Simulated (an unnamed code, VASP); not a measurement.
# Te2Pt (1T-PtTe2 6 layers, AA): VASP beside the unnamed code, part 2 of 2

Aim: how closely do two programs agree when they are given the same cell, functional and k mesh? The cell is taken from a series of runs on this material, whose earlier steps may have relaxed, scaled, displaced or heated it; both programs get it as it stands.

VASP 6.6.1 and the unnamed code.

So far: Starting point; VASP: single point, PBE with D3(BJ).

**3. The unnamed code: single point, PBE with D3(BJ)**

Level of this step: the unnamed code beside VASP: Kohn-Sham DFT, plane waves, PBE with D3(BJ) (unnamed code).

The unnamed code runs on its default PAW (the set named soft_2) files.

The same cell, functional, mesh and smearing now go to the unnamed code, which takes its cutoff from its data sets.

input.yaml

```yaml
crystal:
  lattice:
    - [4.0397144249, 0.0, 0.0]
    - [-2.0198572125, 3.498495316, 0.0]
    - [0.0, 0.0, 46.3263839426]
  atoms:
    - { symbol: Te, position: [0.6666666667, 0.3333333333, 0.1942737428] }
    - { symbol: Pt, position: [0.0, 0.0, 0.2242626715] }
    - { symbol: Te, position: [0.3333333333, 0.6666666667, 0.25335739] }
    - { symbol: Te, position: [0.6666666667, 0.3333333333, 0.3051265334] }
    - { symbol: Pt, position: [0.0, 0.0, 0.3344748034] }
    - { symbol: Te, position: [0.3333333333, 0.6666666667, 0.3640781201] }
    - { symbol: Te, position: [0.6666666667, 0.3333333333, 0.4153510045] }
    - { symbol: Pt, position: [0.0, 0.0, 0.4448381338] }
    - { symbol: Te, position: [0.3333333333, 0.6666666667, 0.4744473286] }
    - { symbol: Te, position: [0.6666666667, 0.3333333333, 0.5255526714] }
    - { symbol: Pt, position: [0.0, 0.0, 0.5551618662] }
    - { symbol: Te, position: [0.3333333333, 0.6666666667, 0.5846489955] }
    - { symbol: Te, position: [0.6666666667, 0.3333333333, 0.6359218799] }
    - { symbol: Pt, position: [0.0, 0.0, 0.6655251966] }
    - { symbol: Te, position: [0.3333333333, 0.6666666667, 0.6948734666] }
    - { symbol: Te, position: [0.6666666667, 0.3333333333, 0.74664261] }
    - { symbol: Pt, position: [0.0, 0.0, 0.7757373285] }
    - { symbol: Te, position: [0.3333333333, 0.6666666667, 0.8057262572] }
kpoints:
  mp_grid: { grid: [12, 12, 1] }
  band_path:
    path: [[0, 0, 0], [0.5, 0, 0], [0.33333333, 0.33333333, 0], [0, 0, 0]]
    npoints: 16
hamiltonian:
  xc: pbe
  dispersion: d3bj
scf:
  occupations: { method: fermi_dirac, width: 0.02585 }
  convergence: { dr2_threshold: 1.0e-10 }
efield:
  axis: 3
  dipole_correction: true
  ramp_position: 0.97
  ramp_width: 0.06
  amplitude: 0
output:
  dos: { projected: true, e_range: [-6, 5] }
  write_potential: true
  write_density: true
  volumetric_format: npy
  elf: true
```

The run is started by

```console
> dft run input.yaml --threads 4 --pin off --max-ram 16384MiB --backend cpu --events-out ev --progress --plain --runs-dir out
```

Numbers of over 12 decimals in the logs are rounded to 6 here.

The log of the run:

```text
Engine: dft, aarch64-unknown-linux-gnu
Pseudopotentials: kind: paw
Pseudopotential: Te, paw, valence charge 16, recommended cutoff 420 eV (normal), Te.paw
Pseudopotential: Pt, paw, valence charge 18, recommended cutoff 420 eV (normal), Pt.paw
Functional definition: PBE
  parameter kappa = 0.804
  parameter beta = 0.066725
  exchange = pbe_x(kappa = kappa, mu = beta*pi^2/3)
  correlation = pbe_c(beta = beta)
Crystal: 18 atoms, lattice volume = 654.727 Å³
Basis set: ecut = 420 eV, 12827 PW (Γ)
Bands: 180, of which v1, the nominal top of the filled ones, is band 150 counted from 1 (149 counted from 0)
Symmetry: 6 space group operations
k-points: 19 of 144 (time reversal used)
Non-local potential: Te, projectors of the file, l = 0: 2, l = 1: 2, l = 2: 2, l = 3: 2
Non-local potential: Pt, projectors of the file, l = 0: 3, l = 1: 2, l = 2: 2, l = 3: 1
PAW form: soft (Blöchl's): semilocal exchange-correlation on the pseudo side does not see the compensation charge
PAW one-centre angular grid: Te, 590 points (default); XC on 64 Gauss nodes
PAW one-centre angular grid: Pt, 590 points (default); XC on 64 Gauss nodes
Initial density: superposition of atomic densities (neutral atoms: chi_scale 0, normalization atom), corrected by the library's trained network
Initial wavefunctions: pseudopotential atomic-orbital guess
Functional: x = pbe(κ = 0.804, μ = 0.219515), c = pbe(β = 0.066725)
SCF iter   1: F=—  HF=-158913.667360 eV  |F-HF|=—  |Δ(HF+E_count)|=         —  Δρ=2.62e-3  dr2=1.17e-1  ethr=1.77e-3  p=0.000 e·Å  D=1.32e-13 V/Å  ΔV_dip=-0.00 eV  dr2_dipole=5.59e-8  V_vac-E_F(+/−)=4.40/4.40 eV  ⟨swp⟩=8.1  Hψ=13939  notcnv=0  defer=136
efield: sawtooth ramp at fractional position 0.9700 (set: `efield.ramp_position`, or a place that a band, a saddle search or an elastic batch's reference lends), width 0.0600; the density the first Hamiltonian is built on has a dipole p = 0.000 e·Å; the dipole correction subtracts the counter field D = 1.32e-13 V/Å, which shifts the + side's vacuum level by -0.00 eV against the − side's; the planar-averaged density in the ramp window peaks in size at 1.1e-5 e/Å³
preconditioner: auto → LDOS  [metal: Δε(μ)=0.026 eV  Ē_g=8.798 eV  σ=0.026 eV  W_gap=0.25  n_scr=172 (ndim 8)  ℏωp=16.7 eV  f_vac=0.329  D(μ)=8.13/eV (n_scr^D=22)  β→1.0]
SCF iter   2: F=—  HF=-158913.661891 eV  |F-HF|=—  |Δ(HF+E_count)|=   5.47e-3  Δρ=1.90e-3  dr2=4.08e-2  ethr=3.92e-5  p=0.000 e·Å  D=5.53e-6 V/Å  ΔV_dip=-0.00 eV  dr2_dipole=1.57e-9  V_vac-E_F(+/−)=4.35/4.35 eV  ⟨swp⟩=3.1  Hψ=6693  notcnv=0  defer=361
SCF iter   3: F=—  HF=-158913.652456 eV  |F-HF|=—  |Δ(HF+E_count)|=   9.43e-3  Δρ=4.94e-4  dr2=7.27e-3  ethr=1.36e-5  p=0.000 e·Å  D=2.29e-6 V/Å  ΔV_dip=-0.00 eV  dr2_dipole=5.12e-9  V_vac-E_F(+/−)=4.38/4.38 eV  ⟨swp⟩=2.0  Hψ=5936  notcnv=0  defer=361
SCF iter   4: F=—  HF=-158913.651956 eV  |F-HF|=—  |Δ(HF+E_count)|=   5.00e-4  Δρ=1.27e-4  dr2=8.19e-4  ethr=2.42e-6  p=-0.000 e·Å  D=-8.58e-8 V/Å  ΔV_dip=0.00 eV  dr2_dipole=5.20e-9  V_vac-E_F(+/−)=4.36/4.36 eV  ⟨swp⟩=2.0  Hψ=5109  notcnv=0  defer=361
SCF iter   5: F=—  HF=-158913.651917 eV  |F-HF|=—  |Δ(HF+E_count)|=   3.85e-5  Δρ=4.46e-5  dr2=7.83e-5  ethr=2.73e-7  p=-0.000 e·Å  D=-1.32e-7 V/Å  ΔV_dip=0.00 eV  dr2_dipole=1.28e-9  V_vac-E_F(+/−)=4.36/4.36 eV  ⟨swp⟩=2.0  Hψ=3986  notcnv=0  defer=361
SCF iter   6: F=—  HF=-158913.651893 eV  |F-HF|=—  |Δ(HF+E_count)|=   2.40e-5  Δρ=1.83e-5  dr2=7.52e-6  ethr=2.61e-8  p=-0.000 e·Å  D=-1.03e-7 V/Å  ΔV_dip=0.00 eV  dr2_dipole=1.13e-10  V_vac-E_F(+/−)=4.36/4.36 eV  ⟨swp⟩=2.0  Hψ=4048  notcnv=0  defer=361
SCF iter   7: F=—  HF=-158913.652183 eV  |F-HF|=—  |Δ(HF+E_count)|=   2.89e-4  Δρ=5.41e-6  dr2=6.75e-7  ethr=2.51e-9  p=-0.000 e·Å  D=-2.72e-8 V/Å  ΔV_dip=0.00 eV  dr2_dipole=1.14e-11  V_vac-E_F(+/−)=4.36/4.36 eV  ⟨swp⟩=2.0  Hψ=4247  notcnv=0  defer=361
SCF iter   8: F=—  HF=-158913.652183 eV  |F-HF|=—  |Δ(HF+E_count)|=   1.26e-7  Δρ=1.74e-6  dr2=3.82e-8  ethr=2.25e-10  p=-0.000 e·Å  D=-1.32e-8 V/Å  ΔV_dip=0.00 eV  dr2_dipole=2.54e-12  V_vac-E_F(+/−)=4.36/4.36 eV  ⟨swp⟩=2.0  Hψ=4268  notcnv=0  defer=361
SCF iter   9: F=—  HF=-158913.652183 eV  |F-HF|=—  |Δ(HF+E_count)|=   2.35e-8  Δρ=5.50e-7  dr2=3.80e-9  ethr=1.27e-11  p=-0.000 e·Å  D=-5.73e-9 V/Å  ΔV_dip=0.00 eV  dr2_dipole=1.80e-11  V_vac-E_F(+/−)=4.36/4.36 eV  ⟨swp⟩=2.0  Hψ=4138  notcnv=0  defer=361
SCF iter  10: F=—  HF=-158913.652183 eV  |F-HF|=—  |Δ(HF+E_count)|=   1.80e-9  Δρ=1.55e-7  dr2=3.63e-10  ethr=1.27e-12  p=-0.000 e·Å  D=-8.12e-9 V/Å  ΔV_dip=0.00 eV  dr2_dipole=1.95e-12  V_vac-E_F(+/−)=4.36/4.36 eV  ⟨swp⟩=2.1  Hψ=4307  notcnv=0  defer=361
SCF iter  11: F=-158913.652183 eV  HF=-158913.652183 eV  |F-HF|=2.91e-11  |Δ(HF+E_count)|=  6.98e-10  Δρ=4.73e-8  dr2=3.01e-11  ethr=1.00e-12  p=-0.000 e·Å  D=-4.19e-10 V/Å  ΔV_dip=0.00 eV  dr2_dipole=7.19e-14  V_vac-E_F(+/−)=4.36/4.36 eV  ⟨swp⟩=16.2  Hψ=15288  notcnv=0
[...]
SCF converged after 11 iterations
Free energy (F): -158913.652183 eV
Harris-Foulkes:  -158913.652183 eV  (|F-HF|=2.91e-11)
Internal energy: -158913.634801 eV  (E = F + TS)
E sigma→0 (E₀):  -158913.643492 eV
Entropy (-TS):   -0.017382 eV (-0.966 meV/atom)
Fermi energy:    7.833758 eV
Dipole field:    D = 0.000000 V/Å  (p = 0.000001 e·Å, saw-weighted, corrected)
Work function:   Φ+ = 4.3619 eV   Φ− = 4.3619 eV
Levels:          The Fermi level and band energies are counted from a zero that moves with the ramp; work functions are not
--- Per-component energies (eV) ---
  E_band       = -5963.277481
  E_kinetic    = 6007.449333
  E_local      = -544172.559893  (includes V_loc(G=0)·N_el)
  E_nonlocal   = -2528.463676
  E_hartree    = 272052.869725
  E_xc         = -3070.426215
  E_vxc        = -3078.117728  (∫ρ·V_xc dr)
  E_paw        = -112675.890899  (= ΣΔE_a)
  E_vpaw       = -6297.327236  (= ΣTr[D̂ρ^β])
  E_aug_tail   = -0.000843  (compensation charges beyond the density's cutoff)
  E_efield     = 0.000000  (sawtooth field / dipole correction)
  E_vefield    = 0.000000  (∫n·V_field dr)
  E_ewald      = 225482.857517
  E_disp       = -9.469850  (pairwise vdW)
  E_smearing   = -0.017382  (= −TS)
  E_closure    = -0.000000  (closes the sum)
  Σ components = -158913.652183   (vs F -158913.652183, Δ=0.00e0)
--- Band table (eV; the first three rows and the last of 19) ---
  k-point 0: bands = [... 146 lower, 7.4540, 8.1043, 8.7198, 8.7335, 8.7335, 8.9850, 8.9850, 9.2297, ... 26 higher]
  k-point 1: bands = [... 146 lower, 7.9172, 7.9894, 8.2200, 8.5429, 8.5805, 8.7955, 8.8715, 9.0855, ... 26 higher]
  k-point 2: bands = [... 146 lower, 7.2050, 7.5402, 7.8654, 8.2147, 8.3403, 8.5796, 8.6784, 8.7048, ... 26 higher]
  k-point 18: bands = [... 146 lower, 5.8538, 5.8538, 6.0562, 6.0562, 7.7076, 7.7076, 8.0684, 8.0684, ... 26 higher]
```

It took 5.2 min on 4 threads of Arm Neoverse V1, shared host; peak memory 5.2 GiB.

**4. Side by side**

Known differences besides the potentials themselves: the data sets hold 300 valence electrons in the unnamed code (on its default PAW (the set named soft_2) files) and 132 in VASP; the cutoff is 420 eV in the unnamed code and 400 eV in VASP. Total energies have different zeros and are not compared.

Compared:

| quantity | unnamed code | VASP | difference |
| --- | --- | --- | --- |
| work function, lower of the two faces (eV) | 4.36 | 4.38 | -0.02 |
| work function, higher of the two faces (eV) | 4.36 | 4.38 | -0.02 |

Where the cell holds vacuum, a pressure given here is an average over it and none of the material.

**5. Outcome**

- difference in work function, lower of the two faces (single point, PBE with D3(BJ)): -0.015 eV

The difference in work function, lower of the two faces is -0.015 eV (single point, PBE with D3(BJ)). The data sets hold unlike numbers of valence electrons (300 in the unnamed code and 132 in VASP), so part of the differences may come from the potentials. Such differences can come from data sets, numerical settings and the points named under the comparisons, not from the functional's error against experiment.

[Lines on the potential files, build, host, timing and source positions are cut from VASP's logs without a mark.]

[Logs are printed without paths, hosts, clocks, repeated set-up lines and the standing remarks that a program may print on its own settings, such as how far it seeks lower states.]

[Hosts, paths, dates, database ids (printed as entryN), source tags and the programs' standing remarks are cut or masked in the printed files.]

[VASP runs that did not converge can be left out without a line of their own.]
